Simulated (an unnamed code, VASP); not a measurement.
## Two plane-wave programs on AlBP2

```
B Al P
1.0
     1.76468    1.01884    5.95041
    -1.76468    1.01884    5.95041
     0.00000   -2.03768    5.95041
B Al P
1 1 2
Direct
  0.99794 0.99794 0.99794
  0.49873 0.49873 0.49873
  0.36594 0.36594 0.36594
  0.88739 0.88739 0.88739
```

The cell was built by a generator and needn't be a form met in nature.

Alike in both runs: task single point; functional PBE; k mesh 6 × 6 × 6; no spin polarisation.

|  | VASP | unnamed code |
| --- | --- | --- |
| version | VASP 6.6.1 | unnamed code |
| potentials or method | VASP PAW PBE potentials, release 64 (B, Al, P) | plane waves, PAW |
| plane-wave cutoff (eV) | 520 | 420 |
| occupations | gaussian, width 0.01 eV | fixed |
| valence electrons in the cell | 16 | 16 |

```tsv
	VASP	unnamed code	unnamed code less VASP
gap on the k mesh at the Fermi level (eV)	0.75	0.75	+0.004
pressure (GPa)	1.1	1.2	+0.13
largest component of the traceless stress (GPa)	0.06	0.12	+0.059
rms of the force components (eV/Å)	0.064	0.066	+0.0026
```

Atom by atom the forces differ by 0.004 eV/Å (rms over components).

A k mesh can miss the band edges. A hybrid or GW would open this gap; PBE tends to underestimate it.

Cost of the runs:

|  | VASP | unnamed code |
| --- | --- | --- |
| wall time | not given | 1.1 s |
| run on | 1 core | 4 threads |
| processor | Intel Xeon Platinum 8259CL (Skylake/Cascade Lake) | Arm Neoverse V1 |
| launch command | `mpirun -np 1 vasp_std > vasp.out` | `dft run input.yaml --threads 4 --pin off --max-ram 3686MiB --backend cpu --events-out ev --progress --plain --runs-dir out` |

Each time is that of a single run on a host shared with other jobs, which can slow it. A time includes anything else that the run computed. The unnamed code was a development build. These times show the scale of the cost.
